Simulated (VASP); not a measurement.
All values below come from PBEsol GGA, VASP's PBE PAW potentials (set 64) (plane waves; VASP 6.6.1).

VASP ran on this input.

### KPOINTS
```
Automatic mesh
0
Gamma
4 5 1
0 0 0
```

### POSCAR
```
HgS(110) slab
1
    5.8887472990    -0.0000000000    -0.0000000000
   -0.0000000000     4.1639734801     0.0000000000
    0.0000000000     0.0000000000    27.5912714823
Hg S
6 6
Direct
  0.9470680914   0.0000000000   0.6684890818
  0.5085649600   0.5000000000   0.6202567130
  0.0087631152   0.0000000000   0.5314410902
  0.5087631152   0.5000000000   0.4685589098
  0.0085649600   0.0000000000   0.3797432870
  0.4470680914   0.5000000000   0.3315109182
  0.2656825306   0.0000000000   0.6094708050
  0.7553082374   0.5000000000   0.6943757943
  0.2646130653   0.0000000000   0.4585646968
  0.7646130653   0.5000000000   0.5414353032
  0.2553082374   0.0000000000   0.3056242057
  0.7656825306   0.5000000000   0.3905291950
```

INCAR:
```
ALGO = Normal
DIPOL = 0.5 0.5 0.5
EDIFF = 1E-5
EDIFFG = -0.03
ENCUT = 400
GGA = PS
IBRION = 2
IDIPOL = 3
ISIF = 2
ISMEAR = 0
LASPH = .TRUE.
LCHARG = .FALSE.
LDIPOL = .TRUE.
LMAXMIX = 6
LREAL = .FALSE.
LWAVE = .TRUE.
NELM = 100
NELMIN = 4
NSW = 120
PREC = Normal
SIGMA = 0.05
SYSTEM = HgS(110) slab
```

POTCAR, in this order: Hg S (PBE.64 set). Program: vasp_std.

### Question
What will the output report for the number of irreducible k-points (NKPTS), largest plane-wave count, number of space-group operations, FFT grid (NGX, NGY, NGZ)?

### Answer

```json
{
 "number of irreducible k-points (NKPTS)": "9",
 "largest_plane_wave_count": "12311",
 "number_of_space_group_operations": "4",
 "FFT grid (NGX, NGY, NGZ)": "30 × 20 × 140"
}
```

The cell is a thin slab with vacuum, built from HgS (zinc blende, metacinnabar; cinnabar is the stable form): (110) face.
